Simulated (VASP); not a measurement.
All values below come from PBE GGA, VASP's PBE PAW potentials (set 64) (plane waves; VASP 6.6.1).

The input files of a VASP run:

POSCAR:
```
Sr(110) slab
1
    4.2563446135     0.0000000000     0.0000000000
    0.0000000000     6.0193806000    -0.0000000000
   -0.0000000000    -0.0000000000    31.8758250032
Sr
8
Direct
  0.0000000000   0.0000000000   0.2663240000
  0.5000000000   0.5000000000   0.3330890000
  0.0000000000   0.0000000000   0.3998530000
  0.5000000000   0.5000000000   0.4666180000
  0.0000000000   0.0000000000   0.5333820000
  0.5000000000   0.5000000000   0.6001470000
  0.0000000000   0.0000000000   0.6669110000
  0.5000000000   0.5000000000   0.7336760000
```

**KPOINTS**
```
Automatic mesh
0
Gamma
7 5 1
0 0 0
```

**INCAR**
```
# general
SYSTEM   =  Sr(110) slab
PREC     =  Normal
ENCUT    =  400
LREAL    =  .False.
LASPH    =  .True.

# electronic loop
EDIFF    =  1E-5   # SCF stop (eV)
NELM     =  100
NELMIN   =  4
ALGO     =  Normal   # blocked Davidson
LMAXMIX  =  4

# smearing
ISMEAR   =  1
SIGMA    =  0.1   # width (eV)

# functional
GGA      =  PE   # PBE

# ions
IBRION   =  2   # conjugate gradients
NSW      =  50   # most ionic steps
ISIF     =  2   # forces and stress, cell fixed
EDIFFG   =  -0.03   # ionic stop

# output
LWAVE    =  .True.
LCHARG   =  .False.

# other
LDIPOL   =  .True.
IDIPOL   =  3
DIPOL    =  0.5 0.5 0.5
```

POTCAR, in this order: Sr_sv (PBE.64 set). Program: vasp_std.

What VASP printed:

**OSZICAR**
```
       N       E                     dE             d eps       ncg     rms          rms(c)
DAV:   1     0.468809034769E+03    0.46881E+03   -0.32430E+04  1536   0.106E+03
DAV:   2     0.421825408990E+02   -0.42663E+03   -0.41929E+03  1312   0.278E+02
DAV:   3    -0.742002480016E+01   -0.49603E+02   -0.49036E+02  1648   0.591E+01
DAV:   4    -0.125281974696E+02   -0.51082E+01   -0.50468E+01  1904   0.208E+01
DAV:   5    -0.129172716000E+02   -0.38907E+00   -0.38743E+00  1664   0.437E+00    0.346E+01
DAV:   6    -0.135289440750E+02   -0.61167E+00   -0.11837E+01  1552   0.955E+00    0.237E+01
DAV:   7    -0.151476205622E+02   -0.16187E+01   -0.30380E+01  1504   0.875E+00    0.262E+01
DAV:   8    -0.117737069594E+02    0.33739E+01   -0.68103E+00  1472   0.549E+00    0.601E+00
DAV:   9    -0.118115430863E+02   -0.37836E-01   -0.16764E+00  1600   0.184E+00    0.329E+00
DAV:  10    -0.118136208537E+02   -0.20778E-02   -0.11386E-01  1536   0.685E-01    0.238E+00
DAV:  11    -0.117948397138E+02    0.18781E-01   -0.62283E-02  1480   0.509E-01    0.108E+00
DAV:  12    -0.117951857792E+02   -0.34607E-03   -0.13508E-02  1688   0.337E-01    0.539E-01
DAV:  13    -0.117964207050E+02   -0.12349E-02   -0.23263E-03  1480   0.169E-01    0.346E-01
DAV:  14    -0.117963532238E+02    0.67481E-04   -0.21283E-03  1696   0.152E-01    0.152E-01
DAV:  15    -0.117966033061E+02   -0.25008E-03   -0.34528E-04  1432   0.513E-02    0.134E-01
DAV:  16    -0.117967287499E+02   -0.12544E-03   -0.47277E-05  1064   0.248E-02    0.835E-02
DAV:  17    -0.117969279691E+02   -0.19922E-03   -0.27586E-04  1128   0.379E-02    0.691E-02
DAV:  18    -0.117969445542E+02   -0.16585E-04   -0.58876E-05  1080   0.145E-02    0.623E-02
DAV:  19    -0.117969579186E+02   -0.13364E-04   -0.10511E-05  1000   0.983E-03    0.348E-02
DAV:  20    -0.117969962905E+02   -0.38372E-04   -0.41207E-05  1080   0.144E-02    0.246E-02
DAV:  21    -0.117970088820E+02   -0.12592E-04   -0.74677E-06   944   0.657E-03    0.210E-02
DAV:  22    -0.117970145685E+02   -0.56865E-05   -0.14828E-06   864   0.590E-03
   1 F= -.11797015E+02 E0= -.11794319E+02  d E =-.117970E+02
       N       E                     dE             d eps       ncg     rms          rms(c)
DAV:   1    -0.117974222520E+02   -0.41337E-03   -0.65313E-02  1240   0.999E-01    0.706E-02
DAV:   2    -0.117975316243E+02   -0.10937E-03   -0.14018E-03  1296   0.152E-01    0.436E-02
DAV:   3    -0.117975473806E+02   -0.15756E-04   -0.19333E-04  1664   0.379E-02    0.505E-02
DAV:   4    -0.117975388616E+02    0.85190E-05   -0.27796E-05   992   0.166E-02
   2 F= -.11797539E+02 E0= -.11794849E+02  d E =-.524293E-03
       N       E                     dE             d eps       ncg     rms          rms(c)
DAV:   1    -0.117977958831E+02   -0.24850E-03   -0.58698E-01  1192   0.299E+00    0.221E-01
DAV:   2    -0.117987742282E+02   -0.97835E-03   -0.12716E-02  1264   0.457E-01    0.140E-01
DAV:   3    -0.117988953457E+02   -0.12112E-03   -0.19451E-03  1736   0.122E-01    0.171E-01
DAV:   4    -0.117987915562E+02    0.10379E-03   -0.25057E-04  1168   0.493E-02    0.392E-02
DAV:   5    -0.117987969593E+02   -0.54031E-05   -0.48550E-05  1088   0.179E-02
   3 F= -.11798797E+02 E0= -.11796132E+02  d E =-.178239E-02
       N       E                     dE             d eps       ncg     rms          rms(c)
DAV:   1    -0.117959675284E+02    0.28240E-02   -0.23508E+00  1152   0.595E+00    0.444E-01
DAV:   2    -0.117998825116E+02   -0.39150E-02   -0.51220E-02  1184   0.912E-01    0.271E-01
DAV:   3    -0.118003856552E+02   -0.50314E-03   -0.78481E-03  1816   0.254E-01    0.338E-01
DAV:   4    -0.117999627505E+02    0.42290E-03   -0.10785E-03  1456   0.102E-01    0.743E-02
DAV:   5    -0.117999812562E+02   -0.18506E-04   -0.17595E-04  1384   0.342E-02    0.383E-02
DAV:   6    -0.117999872388E+02   -0.59826E-05   -0.11335E-05   952   0.118E-02
   4 F= -.11799987E+02 E0= -.11797369E+02  d E =-.297267E-02
```

OUTCAR:
```
------------------------ aborting loop because EDIFF is reached ----------------------------------------
  FORCE on cell =-STRESS in cart. coord.  units (eV):
  Direction    XX          YY          ZZ          XY          YZ          ZX
  --------------------------------------------------------------------------------------
  Total        0.1535832     -1.1634565     -0.0189343      0.0000000      0.0000000      0.0000000
  in kB        0.3013036     -2.2824996     -0.0371457      0.0000000      0.0000000      0.0000000
  external PRESSURE =      -0.6727806 kB  Pullay stress =       0.0000000 kB
  volume of cell :      816.68
      direct lattice vectors                 reciprocal lattice vectors
     4.256344613  0.000000000  0.000000000     0.234943382  0.000000000  0.000000000
     0.000000000  6.019380600  0.000000000     0.000000000  0.166130050  0.000000000
     0.000000000  0.000000000 31.875825003     0.000000000  0.000000000  0.031371737
 POSITION                                       TOTAL-FORCE (eV/Angst)
 -----------------------------------------------------------------------------------
      0.00000      0.00000      8.50020         0.000000      0.000000      0.004139
      2.12817      3.00969     10.62239         0.000000      0.000000     -0.003818
      0.00000      0.00000     12.71191         0.000000      0.000000     -0.007834
      2.12817      3.00969     14.87752         0.000000      0.000000     -0.003056
      0.00000      0.00000     16.99830         0.000000      0.000000      0.003056
      2.12817      3.00969     19.16392         0.000000      0.000000      0.007834
      0.00000      0.00000     21.25343         0.000000      0.000000      0.003818
      2.12817      3.00969     23.37562         0.000000      0.000000     -0.004139
 -----------------------------------------------------------------------------------
    total drift:                                0.000000     -0.000000     -0.000000
  FREE ENERGIE OF THE ION-ELECTRON SYSTEM (eV)
  ---------------------------------------------------
  free  energy   TOTEN  =       -11.7999872388 eV

  energy  without entropy=      -11.7921337509  energy(sigma->0) =      -11.79736941

 reached required accuracy - stopping structural energy minimisation
```
(Selected blocks of OUTCAR.)

CONTCAR:
```
Sr(110) slab
   1.00000000000000
     4.2563446134999996    0.0000000000000000    0.0000000000000000
     0.0000000000000000    6.0193805999999999    0.0000000000000000
     0.0000000000000000    0.0000000000000000   31.8758250031999992
  Sr
     8
Direct
     0.0000000000000000    0.0000000000000000    0.2666660909730718
     0.5000000000000000    0.5000000000000000    0.3332428569658988
     0.0000000000000000    0.0000000000000000    0.3987946602203977
     0.5000000000000000    0.5000000000000000    0.4667337216466662
     0.0000000000000000    0.0000000000000000    0.5332662783533338
     0.5000000000000000    0.5000000000000000    0.6012053397796023
     0.0000000000000000    0.0000000000000000    0.6667571430341012
     0.5000000000000000    0.5000000000000000    0.7333339090269282
```

### OUTCAR
```
 val. band max:       -0.2454416411   @ k =   0.2857   0.0000   0.0000

 cond. band min:      -0.2394229185   @ k =   0.0000   0.4000   0.0000


 Fermi energy:        -0.2414237887

 k-point     1 :       0.0000    0.0000    0.0000
  band No.  band energies     occupation
      1     -37.5077      2.00000
      2     -37.5077      2.00000
      3     -36.8769      2.00000
      4     -36.8729      2.00000
      5     -36.8715      2.00000
      6     -36.8654      2.00000
      7     -36.8389      2.00000
      8     -36.8385      2.00000
      9     -19.5058      2.00000
     10     -19.5058      2.00000
     11     -19.4680      2.00000
     12     -19.4680      2.00000
     13     -19.3879      2.00000
     14     -19.3879      2.00000
     15     -18.9325      2.00000
     16     -18.9090      2.00000
     17     -18.8955      2.00000
     18     -18.8940      2.00000
     19     -18.8701      2.00000
     20     -18.8642      2.00000
     21     -18.8526      2.00000
     22     -18.8271      2.00000
     23     -18.8194      2.00000
     24     -18.8147      2.00000
     25     -18.8057      2.00000
     26     -18.7948      2.00000
     27     -18.7807      2.00000
     28     -18.7756      2.00000
     29     -18.7741      2.00000
     30     -18.7602      2.00000
     31     -18.7560      2.00000
     32     -18.7544      2.00000
     33      -3.7986      2.00000
     34      -3.4518      2.00000
     35      -2.8949      2.00000
     36      -2.1807      2.00000
     37      -1.4147      2.00000
     38      -0.8070      2.00000
     39      -0.6693      2.00000
     40      -0.4917      2.00229
     41      -0.1528     -0.01796
     42      -0.0618     -0.02918
     43       0.0815     -0.00005
     44       0.5280     -0.00000
     45       0.5402     -0.00000
     46       0.5757     -0.00000
     47       0.6250     -0.00000
     48       0.6781     -0.00000

 k-point     2 :       0.1429    0.0000    0.0000
  band No.  band energies     occupation
...
```

The cell is a thin slab with vacuum, built from Sr (fcc): (110) face.
